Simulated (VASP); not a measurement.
OSZICAR of a VASP run on MgSe (rock salt):

### OSZICAR
```
       N       E                     dE             d eps       ncg     rms          rms(c)
DAV:   1     0.213341464277E+02    0.21334E+02   -0.36673E+03   560   0.868E+02
DAV:   2    -0.171883765910E+02   -0.38523E+02   -0.38434E+02   816   0.151E+02
DAV:   3    -0.192504714969E+02   -0.20621E+01   -0.20581E+01   736   0.432E+01
DAV:   4    -0.192677578809E+02   -0.17286E-01   -0.17286E-01   976   0.456E+00
DAV:   5    -0.192677856761E+02   -0.27795E-04   -0.27795E-04   816   0.107E-01    0.280E+00
DAV:   6    -0.197477818263E+02   -0.48000E+00   -0.32772E+00   560   0.280E+01    0.191E+00
DAV:   7    -0.198477184933E+02   -0.99937E-01   -0.24673E+00   632   0.942E+00    0.139E+00
DAV:   8    -0.197042962659E+02    0.14342E+00   -0.88457E-01   568   0.756E+00    0.803E-01
DAV:   9    -0.197029858449E+02    0.13104E-02   -0.16557E-02   760   0.119E+00    0.704E-01
DAV:  10    -0.197669005125E+02   -0.63915E-01   -0.20317E-02   560   0.173E+00    0.827E-01
DAV:  11    -0.197718449891E+02   -0.49445E-02   -0.10290E-02   560   0.131E+00    0.140E+00
DAV:  12    -0.198225817982E+02   -0.50737E-01   -0.65271E-02   592   0.161E+00    0.274E+00
DAV:  13    -0.197752854557E+02    0.47296E-01   -0.41648E-02   624   0.117E+00    0.162E+00
DAV:  14    -0.197673127138E+02    0.79727E-02   -0.21079E-01   592   0.253E+00    0.794E-01
DAV:  15    -0.197666131237E+02    0.69959E-03   -0.10144E-02   584   0.762E-01    0.341E-01
DAV:  16    -0.197665791040E+02    0.34020E-04   -0.63483E-03   624   0.419E-01    0.126E-01
DAV:  17    -0.197666988355E+02   -0.11973E-03   -0.18741E-04   640   0.128E-01    0.193E-01
DAV:  18    -0.197664069202E+02    0.29192E-03   -0.91308E-04   616   0.167E-01    0.403E-02
DAV:  19    -0.197664025119E+02    0.44083E-05   -0.68430E-05   712   0.689E-02    0.275E-02
DAV:  20    -0.197663981051E+02    0.44069E-05   -0.14504E-05   688   0.240E-02    0.812E-03
DAV:  21    -0.197663974907E+02    0.61433E-06   -0.12135E-06   600   0.123E-02    0.379E-03
DAV:  22    -0.197663983282E+02   -0.83745E-06   -0.29013E-07   656   0.768E-03    0.380E-03
DAV:  23    -0.197663981510E+02    0.17723E-06   -0.26723E-08   328   0.249E-03    0.333E-03
DAV:  24    -0.197663980018E+02    0.14920E-06   -0.51854E-07   584   0.347E-03    0.391E-04
DAV:  25    -0.197663979355E+02    0.66305E-07   -0.14375E-08   304   0.970E-04
   1 F= -.19766398E+02 E0= -.19766398E+02  d E =0.000000E+00
       N       E                     dE             ncg
       N       E                     dE             ncg
```

Task: Which electronic solver shows in the log?

Result: It is blocked Davidson (ALGO = Normal, or the opening steps of other solvers). The INCAR had ALGO = Normal.

Task: Can the final energy be trusted as converged?

Result: The calculation finished and met its thresholds. It stopped with EDIFF = 1E-7, NELM = 100 (TPSS meta-GGA, plane waves, VASP's PBE PAW potentials (set 64)).

The compound is MgSe in the rock salt structure. It was relaxed first.
